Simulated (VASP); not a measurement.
# Si₂H₃Cl₃: harmonic vibrations of a molecule

Si₂H₃Cl₃, molecule in box, 8 atoms in the cell. PBE, harmonic vibrations; PAW potentials Cl, Si, H (PBE set).

## Input

INCAR.step1:
```
PREC = Accurate ; ENCUT = 300
EDIFF = 1E-8 ; ISMEAR = 0
SIGMA = 0.01 ; ISYM = 0
LREAL = False ; LASPH = True
NELM = 100 ; ALGO = Normal
LWAVE = False ; LCHARG = False
IBRION = 2 ; NSW = 60
ISIF = 2 ; EDIFFG = -0.002
POTIM = 0.5
```

INCAR.step2, as INCAR.step1 but for:
```
- IBRION = 2
- NSW = 60
- ISIF = 2
- EDIFFG = -0.002
- POTIM = 0.5
+ IBRION = 5
+ NFREE = 2
+ POTIM = 0.015
+ NSW = 1
```

KPOINTS:
```
k-points
0
Gamma
  1 1 1
```

POSCAR.step1:
```
Si2H3Cl3
1.0
   13.0000000000      0.0000000000      0.0000000000
    0.0000000000     13.0000000000      0.0000000000
    0.0000000000      0.0000000000     14.0000000000
Cl Si H
3 2 3
Direct
    0.3552000000      0.5436269200      0.6164571400
    0.4749846200      0.3576423100      0.4069071400
    0.4653307700      0.6073115400      0.3487500000
    0.5109615400      0.5421192300      0.5927000000
    0.5372769200      0.4997115400      0.4320000000
    0.5589615400      0.4642884600      0.6561071400
    0.5532692300      0.6455884600      0.6140428600
    0.6468000000      0.4961038500      0.4029857100
```

Commands (each step's output is kept before the next begins):
```
cat potpaw_PBE.64/Cl/POTCAR potpaw_PBE.64/Si/POTCAR potpaw_PBE.64/H/POTCAR > POTCAR
cp INCAR.step1 INCAR
cp POSCAR.step1 POSCAR
mpirun -np 4 vasp_gam > vasp.out
cp CONTCAR POSCAR
cp INCAR.step2 INCAR
mpirun -np 4 vasp_gam > vasp.out
```

## Result

- Vibrations (cm⁻¹; a negative value is imaginary): 2191, 2183, 2172, 897, 783, 754, 730, 662, 553, 546, 500, 453, 367, 239, 164, 100, 65, 27
- Zero-point energy (eV): 0.830
- Translations and rotations, which should read zero (cm⁻¹): -8, -5, -3, 2, 6, 8
- Vibrational entropy at 298 K (meV/K): 0.994
- Displaced cells: 48
- Ionic steps, all stages: 100
- Electronic steps, all stages: 1618

VASP 6.6.1 took 1719 s on 4 cores (Intel Xeon Platinum 8259CL @ 2.50GHz (Skylake/Cascade Lake)), a shared host.
